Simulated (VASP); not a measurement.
# LaCr2Si2C: structure and properties in VASP, part 2 of 3

Aim: relax LaCr2Si2C, then compute properties on the relaxed cell. The start is a computed cell from the Materials Project.

VASP 6.6.1, plane waves and PAW; the level of theory is named at each step.

Still holding for the runs below: The magnetic order is the lowest of the few collinear ones that converged above; longer or canted patterns were not tried. A U on the itinerant d states of such a compound is hard to justify; it moves the bands at the Fermi level and favours large moments.

So far, largest spin moment in the PAW sphere (μB): step 2 (magnetic order: ferromagnetic) 2.59; step 3 (magnetic order: antiferromagnetic within the cell) 2.77; step 4 (magnetic order: antiferromagnetic, q = (0, 0, 1/2)) 2.41; step 5 (magnetic order: antiferromagnetic, q = (1/2, 1/2, 1/2)) 2.68; step 8 (relaxing cell and atoms (rev-vdW-DF2 + U)) 2.75.

## Step 10: Density, ELF and potential (rev-vdW-DF2 + U)

The relaxed cell gets a fresh self-consistent run, on a basis set for its own volume, to fix the density and to check the remaining stress.

The input, INCAR:

```
SYSTEM = LaCr2Si2C
PREC = Accurate
ENCUT = 520
EDIFF = 1E-06
NELM = 150
ISMEAR = 0
SIGMA = 0.05
LREAL = .FALSE.
ALGO = Normal
GGA = MK
AGGAC = 0
LUSE_VDW = .TRUE.
PARAM1 = 0.1234
PARAM2 = 0.711357
ZAB_VDW = -1.8867
LASPH = .TRUE.
NBANDS = 35
ISPIN = 2
MAGMOM = -0.01 2.59 2.59 -0.14 -0.14 -0.31
LDAU = .TRUE.
LDAUTYPE = 2
LDAUL = -1 2 -1 -1
LDAUU = 0 4 0 0
LDAUJ = 0 0 0 0
LDAUPRINT = 1
LMAXMIX = 6
AMIX = 0.2
BMIX = 1E-04
AMIX_MAG = 0.8
BMIX_MAG = 1E-04
LORBIT = 11
LWAVE = .FALSE.
LCHARG = .TRUE.
ISIF = 2
LELF = .TRUE.
LVHAR = .TRUE.
```

The input, POSCAR:

```
LaCr2Si2C
1.0
    4.1032109156      0.0000000000      0.0000000000
    0.0000000000      4.1032109156      0.0000000000
    0.0000000000      0.0000000000      5.6084461137
La Cr Si C
1 2 2 1
Direct
    0.0000000000      0.0000000000      0.0000000000
    0.0000000000      0.5000000000      0.5000000000
    0.5000000000      0.0000000000      0.5000000000
    0.5000000000      0.5000000000      0.7872373499
    0.5000000000      0.5000000000      0.2127626501
    0.0000000000      0.0000000000      0.5000000000
```

The input, KPOINTS:

```
Automatic mesh
0
Gamma
6 6 4
0 0 0
```

Potentials, in the order of the species: La, Cr_pv, Si and C (PBE family, release 64).

Run with:

```console
$ mpirun -np 8 vasp_std
```

It took 1.9 min on 8 MPI ranks of AMD EPYC 7R43, shared host; peak memory 2 GiB; 15 min of CPU time.

With spin, VASP writes an ELF for each channel.

This step gave:

```
SCF cycles                                        : 21
bands                                             : 40
Fermi energy                                      : 9.170 eV
pressure                                          : 0.07507 GPa
moment of the cell, from the last line of the log : 4.661 μB
```

Valence electrons inside each PAW sphere by angular momentum. Sphere charges, by row:

```tsv
atom	s (e)	p (e)	d (e)	f (e)	tot (e)
La1	2.007	5.649	0.803	0.165	8.623
Cr2	0.304	6.338	4.167	0	10.81
Cr3	0.304	6.338	4.167	0	10.81
Si4	0.767	0.912	0	0	1.679
Si5	0.767	0.912	0	0	1.679
C6	0.893	1.453	0	0	2.346
```

Spin density in the ac plane at fractional y = 0.000, with atoms of La and Cr and C within 0.2 Å of it.

Ten even steps from '0' (-0.3 e/Å³) to '9' (3.2 e/Å³), each cell a mean:
```
00000000000000
00000000000000
00000000000000
00000000000000
00000000000000
00000111110000
00001112111000
00001245321000
00001379521000
00001389521000
00001256421000
00001122211000
00001111110000
00000011000000
00000000000000
00000000000000
00000000000000
00000000000000
00000000000000
```
Columns run along a (4.1 Å), rows up along c (5.6 Å). Atoms in or near the plane, at fractional coordinates: La at (0.00, 0.00), Cr at (0.50, 0.50), C at (0.00, 0.50).

Valence density in the ac plane at fractional y = 0.000, with atoms of La and Cr and C within 0.2 Å of it. It is the smooth field of the valence electrons, not physical close to the nuclei.

Ten steps, logarithmic in the rise over the least value, from '_' (0 e/Å³) to '@' (11 e/Å³), each cell a mean:
```
==++++==::..........--++++++
++++++==::..........--==++++
++++==::............::--==++
----::::..............::----
::::....................::::
::::::....::::::::::..::::::
==----::::--++++==--::::----
++++==----**%%%%##++----==++
++++====++##@@@@@@##====++++
++++++==++##@@@@@@##====++++
++++==--==**%%@@%%**----==++
====--::--==****++--::----==
--::::::::::----::::::::::--
::::........::::........::::
--::::..................::::
====--::............::::====
++++++--::..........::==++++
==++++==::..........--++++++
__==++++::..........--++++==
```
Columns run along a (4.1 Å), rows up along c (5.6 Å). Atoms in or near the plane, at fractional coordinates: La at (0.00, 0.00), Cr at (0.50, 0.50), C at (0.00, 0.50).

ELF of up spins in the ac plane at fractional y = 0.000, with atoms of La and Cr and C within 0.2 Å of it. It is the smooth field of the valence electrons, not physical close to the nuclei.

Values, 19 rows by 14 columns, each cell a mean:
```
0.51 0.70 0.85 0.79 0.36 0.12 0.11 0.13 0.10 0.15 0.56 0.82 0.82 0.64
0.81 0.84 0.84 0.68 0.24 0.11 0.15 0.18 0.12 0.12 0.40 0.74 0.86 0.83
0.85 0.82 0.65 0.36 0.12 0.13 0.24 0.27 0.19 0.12 0.18 0.45 0.75 0.83
0.56 0.49 0.28 0.14 0.11 0.19 0.30 0.33 0.27 0.17 0.10 0.16 0.37 0.51
0.15 0.14 0.11 0.11 0.17 0.24 0.28 0.28 0.27 0.23 0.14 0.11 0.12 0.14
0.31 0.30 0.26 0.22 0.21 0.23 0.23 0.23 0.23 0.22 0.21 0.23 0.28 0.30
0.62 0.62 0.53 0.34 0.23 0.28 0.31 0.30 0.31 0.27 0.24 0.39 0.59 0.62
0.51 0.66 0.69 0.42 0.26 0.36 0.31 0.25 0.36 0.34 0.26 0.50 0.72 0.61
0.15 0.50 0.76 0.47 0.26 0.33 0.11 0.03 0.21 0.32 0.27 0.58 0.74 0.37
0.09 0.46 0.77 0.48 0.26 0.30 0.07 0.01 0.16 0.31 0.28 0.59 0.73 0.32
0.38 0.61 0.72 0.44 0.27 0.37 0.25 0.17 0.32 0.35 0.27 0.54 0.74 0.54
0.62 0.66 0.59 0.37 0.24 0.32 0.33 0.31 0.34 0.29 0.25 0.43 0.65 0.65
0.44 0.43 0.36 0.27 0.22 0.23 0.24 0.24 0.24 0.23 0.23 0.29 0.39 0.44
0.17 0.15 0.13 0.14 0.19 0.24 0.26 0.26 0.25 0.23 0.17 0.14 0.14 0.16
0.36 0.30 0.16 0.10 0.13 0.22 0.31 0.33 0.28 0.20 0.11 0.11 0.21 0.32
0.81 0.76 0.55 0.28 0.11 0.15 0.26 0.30 0.22 0.13 0.14 0.34 0.66 0.78
0.86 0.86 0.80 0.57 0.18 0.11 0.18 0.21 0.15 0.11 0.31 0.66 0.85 0.86
0.61 0.75 0.86 0.77 0.33 0.12 0.12 0.14 0.10 0.14 0.53 0.81 0.84 0.71
0.31 0.60 0.85 0.81 0.41 0.13 0.10 0.11 0.09 0.16 0.60 0.84 0.79 0.50
```
Columns run along a (4.1 Å), rows up along c (5.6 Å). Atoms in or near the plane, at fractional coordinates: La at (0.00, 0.00), Cr at (0.50, 0.50), C at (0.00, 0.50).

In this run the pressure is 0.08 GPa, small enough to go on.

## Step 11: Band structure (rev-vdW-DF2 + U)

The mesh alone shows little of the dispersion and can miss band extrema, so KPOINTS_OPT adds a path through the symmetry points after the self-consistent cycle.

INCAR, as its differences from that of step 10:

```diff
@@ -16,5 +16,5 @@
 LASPH = .TRUE.
-NBANDS = 35
+NBANDS = 45
 ISPIN = 2
-MAGMOM = -0.01 2.59 2.59 -0.14 -0.14 -0.31
+MAGMOM = -0.036 2.756 2.756 -0.151 -0.151 -0.354
 LDAU = .TRUE.
@@ -32,5 +32,3 @@
 LWAVE = .FALSE.
-LCHARG = .TRUE.
-ISIF = 2
-LELF = .TRUE.
-LVHAR = .TRUE.
+LCHARG = .FALSE.
+KPAR = 8
```

POSCAR is that of step 10.

KPOINTS is that of step 10.

The input, KPOINTS_OPT:

```
Line mode
16
Line-mode
Reciprocal
  0.00000000   0.00000000   0.00000000 GAMMA
  0.00000000   0.50000000   0.00000000 X

  0.00000000   0.50000000   0.00000000 X
  0.50000000   0.50000000   0.00000000 M

  0.50000000   0.50000000   0.00000000 M
  0.00000000   0.00000000   0.00000000 GAMMA

  0.00000000   0.00000000   0.00000000 GAMMA
  0.00000000   0.00000000   0.50000000 Z

  0.00000000   0.00000000   0.50000000 Z
  0.00000000   0.50000000   0.50000000 R

  0.00000000   0.50000000   0.50000000 R
  0.50000000   0.50000000   0.50000000 A

  0.50000000   0.50000000   0.50000000 A
  0.00000000   0.00000000   0.50000000 Z

  0.00000000   0.50000000   0.00000000 X
  0.00000000   0.50000000   0.50000000 R

  0.50000000   0.50000000   0.00000000 M
  0.50000000   0.50000000   0.50000000 A
```

Run with:

```console
$ mpirun -np 8 vasp_std
```

Wall time 6.4 min (8 MPI ranks); peak memory 5 GiB; 51 min of CPU time.

Spin-orbit coupling is off here; with elements this heavy it splits and shifts levels by tenths of an eV or more.

Numbers from this step:

| Item | Value |
| --- | --- |
| SCF cycles | 20 |
| bands | 45 |
| pressure | 0.04030 GPa |

Spin up. The electronic bands at the labelled points (eV, zero at the Fermi level; # counts the bands kept):

```tsv
point	#12	#13	#14	#15	#16	#17	#18	#19
Γ	-2.27	-1.64	-0.40	0.26	0.26	0.28	0.38	2.11
0.47 of the way	-2.29	-2.15	-0.42	-0.07	0.21	0.76	0.77	1.07
X	-2.33	-1.57	-0.85	-0.41	-0.33	1.15	1.24	2.18
0.47 of the way	-2.42	-1.62	-1.13	-0.24	-0.16	0.97	1.34	1.36
M	-2.29	-2.06	-2.03	-0.22	0.25	0.25	1.68	1.99
0.47 of the way	-2.38	-2.15	-0.78	-0.40	0.21	0.75	1.55	1.64
Γ	-2.27	-1.64	-0.40	0.26	0.26	0.28	0.38	2.11
0.47 of the way	-2.26	-1.61	-0.38	-0.15	0.38	0.48	0.48	1.97
Z	-2.28	-1.50	-0.77	0.38	0.73	0.90	0.90	0.95
0.47 of the way	-2.23	-1.80	-1.07	-0.04	0.56	0.68	1.25	1.50
R	-2.76	-2.37	-0.62	-0.10	0.61	1.05	1.36	1.43
0.47 of the way	-2.71	-2.16	-1.13	0.28	0.29	0.33	1.66	1.67
A	-2.04	-1.72	-1.72	0.28	0.28	0.93	1.57	2.44
0.53 of the way	-2.20	-2.16	-0.93	-0.50	0.39	0.46	1.60	1.73
Z	-2.28	-1.50	-0.77	0.38	0.73	0.90	0.90	0.95
jump to X	-2.33	-1.57	-0.85	-0.41	-0.33	1.15	1.24	2.18
0.47 of the way	-2.63	-1.64	-0.89	-0.78	0.09	1.15	1.23	1.85
R	-2.76	-2.37	-0.62	-0.10	0.61	1.05	1.36	1.43
jump to M	-2.29	-2.06	-2.03	-0.22	0.25	0.25	1.68	1.99
0.47 of the way	-2.03	-1.98	-1.98	0.26	0.26	0.36	1.29	2.18
A	-2.04	-1.72	-1.72	0.28	0.28	0.93	1.57	2.44
```

Of the projections kept (La, Cr, Si, C), the largest for each band there; the rest of the weight can lie on other orbitals:

```tsv
point	#12	#13	#14	#15	#16	#17	#18	#19
Γ	Cr 0.99	Cr 0.98	C 0.63	Si 0.37	Si 0.37	Cr 0.63	Cr 1.00	La 0.41
X	Cr 0.92	Cr 0.88	Cr 0.72	Cr 0.79	Cr 0.60	La 0.42	Cr 0.71	La 0.78
M	La 0.40	Cr 1.00	Cr 1.00	Cr 0.70	Cr 0.91	Cr 0.91	La 0.36	La 0.61
Γ	Cr 0.99	Cr 0.98	C 0.63	Si 0.37	Si 0.37	Cr 0.63	Cr 1.00	La 0.41
Z	Cr 0.98	Cr 1.00	La 0.91	Cr 1.00	Si 0.63	La 0.42	La 0.42	Cr 0.69
R	Cr 0.98	Cr 0.91	Cr 0.53	Cr 0.65	Cr 0.55	Cr 0.75	Cr 0.42	Cr 0.60
```

Spin down. Electronic bands along the path, in eV, zero at the Fermi level; # counts the bands kept:

```tsv
point	#7	#8	#9	#10	#11	#12	#13	#14
Γ	-1.57	-1.21	-1.09	-0.28	0.02	0.02	0.88	2.10
0.47 of the way	-2.12	-1.60	-1.26	-0.19	0.21	0.81	1.54	1.74
X	-2.66	-2.55	-0.60	0.33	0.73	0.84	1.09	1.19
0.47 of the way	-2.68	-2.24	-1.45	-1.28	0.92	1.18	1.87	2.25
M	-2.28	-2.28	-2.18	-2.18	1.27	1.27	2.47	2.47
0.47 of the way	-2.43	-1.96	-1.84	-0.49	0.74	1.35	1.84	2.15
Γ	-1.57	-1.21	-1.09	-0.28	0.02	0.02	0.88	2.10
0.47 of the way	-1.56	-1.56	-1.01	-0.26	0.42	0.42	1.21	1.58
Z	-1.56	-0.66	-0.53	-0.22	0.31	0.94	1.30	1.30
0.47 of the way	-1.98	-0.85	-0.65	-0.62	-0.53	0.70	1.46	1.97
R	-2.47	-2.19	-1.54	-0.97	-0.74	1.70	2.11	2.12
0.47 of the way	-2.17	-1.89	-1.73	-1.66	0.04	1.61	1.94	2.17
A	-2.15	-1.89	-1.73	-1.73	1.22	1.22	1.51	2.47
0.53 of the way	-1.93	-1.43	-1.20	-1.13	-0.37	1.02	1.83	1.98
Z	-1.56	-0.66	-0.53	-0.22	0.31	0.94	1.30	1.30
jump to X	-2.66	-2.55	-0.60	0.33	0.73	0.84	1.09	1.19
0.47 of the way	-2.84	-2.52	-0.97	-0.78	0.55	1.11	1.44	1.77
R	-2.47	-2.19	-1.54	-0.97	-0.74	1.70	2.11	2.12
jump to M	-2.28	-2.28	-2.18	-2.18	1.27	1.27	2.47	2.47
0.47 of the way	-2.21	-2.21	-1.97	-1.97	1.24	1.24	2.18	2.48
A	-2.15	-1.89	-1.73	-1.73	1.22	1.22	1.51	2.47
```

Of the projections kept (La, Cr, Si, C), the largest for each band there; the rest of the weight can lie on other orbitals:

```tsv
point	#7	#8	#9	#10	#11	#12	#13	#14
Γ	Cr 0.55	La 0.63	C 0.70	Cr 0.97	Si 0.41	Si 0.41	Cr 0.85	Cr 0.97
X	C 0.43	Si 0.49	Cr 0.59	La 0.38	Cr 0.64	Cr 0.77	Cr 0.87	Cr 0.72
M	Si 0.42	Si 0.42	Cr 0.55	Cr 0.55	Cr 0.90	Cr 0.90	La 0.81	La 0.81
Γ	Cr 0.55	La 0.63	C 0.70	Cr 0.97	Si 0.41	Si 0.41	Cr 0.85	Cr 0.97
Z	Cr 0.47	La 0.93	Cr 0.64	Cr 0.98	Si 0.67	Cr 0.74	C 0.40	C 0.40
R	Si 0.47	Cr 0.56	Si 0.57	Cr 0.62	Cr 0.53	Cr 0.71	Cr 0.83	Cr 0.67
```

There is no gap at this level.

## Step 12: Density of states (rev-vdW-DF2 + U)

A density of states needs more k-points than a total energy; ISMEAR = -5 takes tetrahedra, and LORBIT projects the states on the PAW spheres. The mesh is finer than in the run before.

INCAR, as its differences from that of step 11:

```diff
@@ -5,3 +5,3 @@
 NELM = 150
-ISMEAR = 0
+ISMEAR = -5
 SIGMA = 0.05
@@ -34 +34,2 @@
 KPAR = 8
+NEDOS = 2001
```

POSCAR is that of step 11.

The input, KPOINTS:

```
Automatic mesh
0
Gamma
8 8 6
0 0 0
```

Run with:

```console
$ mpirun -np 8 vasp_std
```

Run time: 5.3 min. Hardware: 8 MPI ranks; peak memory 6.3 GiB; 42 min of CPU time.

With tetrahedra the forces and stress of a metal are not exact derivatives of the energy.

This step gave:

* SCF cycles: 28
* irreducible k-points: 60
* free energy (TOTEN): -29.06 eV
* Fermi energy: 9.176 eV
* pressure: 0.3847 GPa
* moment of the cell, from the last line of the log: 4.773 μB
* DOS at the Fermi level: 2.317 states/eV/cell

Spin moment in the PAW sphere by atom:

```tsv
atom	spin moment in the PAW sphere (μB)
La1	-0.03
Cr2	2.80
Cr3	2.80
Si4	-0.15
Si5	-0.15
C6	-0.36
```

The density of states has structure finer than the step of the table below, so its rows give means over 0.5 eV, whole bins alone (the curve runs from -12.0 to 2.07 eV). Peaks (eV: height): total up -3.90: 3.98, -3.37: 5.12, -2.75: 6.82, -2.40: 4.66; total down -2.93: 3.11, -2.05: 3.13, 1.28: 2.76, 1.98: 4.86; Cr d up -3.37: 2.62, -2.75: 4.66, -2.40: 3.24, 0.23: 2.49; Cr d down -2.05: 0.552, 1.28: 1.37, 1.98: 1.83; Si p up -3.90: 0.281, -3.37: 0.309, -2.93: 0.253, -2.75: 0.252.

States under -12.0 eV and over 2.1 eV are left out. Table of density of states by energy, zero at the Fermi level; means over each step; 7 of 19 lines; values in states/eV/cell:

```tsv
energy (eV)	total up	total down	Cr d up	Cr d down	Si p up	Si p down	C p up
-11.5	0.112	0.233	0.00724	0.0115	1.6e-4	5.4e-4	1.4e-4
-11.0	0.408	0.677	0.0287	0.0333	0.00125	0.00194	8.9e-4
-10.5	0.702	0.785	0.0483	0.0319	0.00199	0.00161	0.00200
-10.0	0.564	0.282	0.0324	0.00646	0.00117	2.7e-4	0.00191
-9.5	0.318	0.156	0.0202	0.00679	0.00111	0.00152	7.0e-4
-9.0	1.44	1.46	0.0705	0.0314	0.0137	0.0156	0.00239
-8.5	0.448	0.385	0.0194	0.00601	0.00801	0.00733	0.00181
-8.0	0.445	0.275	0.0450	0.0104	0.0159	0.00973	0.00242
-7.5	0.542	0.581	0.0487	0.0221	0.0223	0.0238	0.00431
-7.0	0.568	0.445	0.0757	0.0169	0.0218	0.0197	0.00349
-6.5	0.402	0.518	0.0668	0.0246	0.0117	0.0172	0.00128
-6.0	0.0881	0.177	0.0178	0.0100	0.00331	0.00464	0.00776
-5.5	0.703	0.0408	0.188	0.00485	0.0419	0.00204	0.0856
-5.0	1.59	0.623	0.531	0.0661	0.0924	0.0503	0.161
-4.5	1.99	1.10	0.816	0.102	0.109	0.107	0.188
-4.0	2.87	1.50	1.39	0.150	0.198	0.141	0.165
-3.5	3.62	1.42	1.80	0.168	0.226	0.135	0.215
-3.0	4.32	2.03	2.71	0.281	0.207	0.170	0.0954
-2.5	4.39	2.38	3.01	0.345	0.191	0.310	0.0420
-2.0	2.06	2.69	1.28	0.462	0.123	0.442	0.0131
-1.5	0.668	1.77	0.336	0.350	0.0505	0.267	0.00152
-1.0	1.26	1.40	0.492	0.332	0.0868	0.191	0.0160
-0.5	1.43	0.979	0.525	0.254	0.0980	0.111	0.0642
0.0	2.24	0.566	1.20	0.159	0.112	0.0535	0.109
0.5	2.35	1.10	1.14	0.393	0.117	0.0695	0.165
1.0	1.86	1.65	0.582	0.736	0.124	0.0394	0.162
1.5	1.66	1.98	0.395	0.858	0.110	0.0467	0.101
```

Force by atom:

```tsv
atom	x (eV/Å)	y (eV/Å)	z (eV/Å)	size
La1	0.0000	0.0000	0.0000	0.0000
Cr2	0.0000	0.0000	0.0000	0.0000
Cr3	0.0000	0.0000	0.0000	0.0000
Si4	0.0000	0.0000	0.0777	0.0777
Si5	0.0000	0.0000	-0.0777	0.0777
C6	0.0000	0.0000	0.0000	0.0000
```

The finer mesh and the other smearing move the Fermi level by +0.01 eV from the 6×6×4 run, a small shift, which tests the Fermi level alone. Of the states within 0.3 eV of the Fermi level, the largest shares in the PAW spheres are Cr d 48 %, Si p 6 % and La d 6 %. The rest lies in smaller channels or between the spheres.

## Step 13: Volume scan with rev-vdW-DF2 + U

An equation of state needs energies on both sides of the minimum, all on one mesh and cutoff.

INCAR, as its differences from that of step 12:

```diff
@@ -5,3 +5,3 @@
 NELM = 150
-ISMEAR = -5
+ISMEAR = 0
 SIGMA = 0.05
@@ -16,3 +16,3 @@
 LASPH = .TRUE.
-NBANDS = 45
+NBANDS = 35
 ISPIN = 2
@@ -34,2 +34,2 @@
 KPAR = 8
-NEDOS = 2001
+ISIF = 2
```

POSCAR, as its differences from that of step 12:

```diff
@@ -2,5 +2,5 @@
 1.0
-    4.1032109156      0.0000000000      0.0000000000
-    0.0000000000      4.1032109156      0.0000000000
-    0.0000000000      0.0000000000      5.6084461137
+    4.0194484141      0.0000000000      0.0000000000
+    0.0000000000      4.0194484141      0.0000000000
+    0.0000000000      0.0000000000      5.4939559045
 La Cr Si C
```

The input, KPOINTS:

```
Automatic mesh
0
Gamma
6 6 4
0 0 0
```

Run with:

```console
$ mpirun -np 8 vasp_std
```

It took 2.6 min on 8 MPI ranks; peak memory 4.5 GiB.

The scan keeps the cell's shape and the fractional positions fixed.

This step gave:

* SCF cycles: 21
* bands: 35
* irreducible k-points: 30
* free energy (TOTEN): -28.94 eV
* energy at zero smearing: -28.94 eV
* Fermi energy: 9.941 eV
* pressure: 8.352 GPa
* moment of the cell, from the last line of the log: 4.616 μB

Spin moment in the PAW sphere by atom:

```tsv
atom	spin moment in the PAW sphere (μB)
La1	-0.01
Cr2	2.63
Cr3	2.63
Si4	-0.14
Si5	-0.14
C6	-0.31
```

Force by atom:

```tsv
atom	x (eV/Å)	y (eV/Å)	z (eV/Å)	size
La1	0.000	0.000	0.000	0.000
Cr2	0.000	0.000	0.000	0.000
Cr3	0.000	0.000	0.000	0.000
Si4	0.000	0.000	-0.172	0.172
Si5	0.000	0.000	0.172	0.172
C6	0.000	0.000	0.000	0.000
```

The pressure here is 8.35 GPa.

## Step 14: Volume scan with rev-vdW-DF2 + U (run 2)

INCAR is that of step 13.

POSCAR, as its differences from that of step 13:

```diff
@@ -2,5 +2,5 @@
 1.0
-    4.0194484141      0.0000000000      0.0000000000
-    0.0000000000      4.0194484141      0.0000000000
-    0.0000000000      0.0000000000      5.4939559045
+    4.0477553214      0.0000000000      0.0000000000
+    0.0000000000      4.0477553214      0.0000000000
+    0.0000000000      0.0000000000      5.5326470095
 La Cr Si C
```

KPOINTS is that of step 13.

Run with:

```console
$ mpirun -np 8 vasp_std
```

Elapsed: 3.4 min, on 8 MPI ranks; peak memory 4.4 GiB.

This step gave:

```yaml
free_energy_toten: -29.02 eV
energy_at_zero_smearing: -29.02 eV
fermi_energy: 9.680 eV
pressure: 5.304 GPa
moment_of_the_cell_from_the_last_line_of_the_log: 4.647 μB
```

Spin moment in the PAW sphere by atom:

```tsv
atom	spin moment in the PAW sphere (μB)
La1	-0.02
Cr2	2.68
Cr3	2.68
Si4	-0.14
Si5	-0.14
C6	-0.33
```

Force by atom:

```tsv
atom	x (eV/Å)	y (eV/Å)	z (eV/Å)	size
La1	0.0000	0.0000	0.0000	0.0000
Cr2	0.0000	0.0000	0.0000	0.0000
Cr3	0.0000	0.0000	0.0000	0.0000
Si4	0.0000	0.0000	-0.0885	0.0885
Si5	0.0000	0.0000	0.0885	0.0885
C6	0.0000	0.0000	0.0000	0.0000
```

The pressure falls from 8.35 to 5.30 GPa.

The run ends at a pressure of 5.30 GPa, with forces up to 0.088 eV/Å.

## Step 15: Volume scan with rev-vdW-DF2 + U (run 3)

INCAR is that of step 14.

POSCAR, as its differences from that of step 14:

```diff
@@ -2,5 +2,5 @@
 1.0
-    4.0477553214      0.0000000000      0.0000000000
-    0.0000000000      4.0477553214      0.0000000000
-    0.0000000000      0.0000000000      5.5326470095
+    4.0756717575      0.0000000000      0.0000000000
+    0.0000000000      4.0756717575      0.0000000000
+    0.0000000000      0.0000000000      5.5708044016
 La Cr Si C
```

KPOINTS is that of step 14.

Run with:

```console
$ mpirun -np 8 vasp_std
```

The job ended after 3.3 min (8 MPI ranks; peak memory 4.5 GiB).

Spin moment in the PAW sphere by atom:

```tsv
atom	spin moment in the PAW sphere (μB)
La1	-0.03
Cr2	2.72
Cr3	2.72
Si4	-0.15
Si5	-0.15
C6	-0.34
```

The pressure falls from 5.30 to 2.52 GPa.

The run ends at a pressure of 2.52 GPa, with forces up to 0.032 eV/Å.

(Continued in part 3 of 3.)

[Lines on the potential files, build, host, timing and source positions are cut from VASP's logs without a mark.]

[Logs are printed without paths, hosts, clocks, repeated set-up lines and the standing remarks that a program may print on its own settings, such as how far it seeks lower states.]

[Hosts, paths, dates, database ids (printed as entryN), source tags and the programs' standing remarks are cut or masked in the printed files.]

[A measured line is paired with the nearest computed mode of its activity, which favours agreement.]

[In band tables of VASP the shares of atoms and orbitals are scaled to a sum of 1 inside the atoms' spheres.]
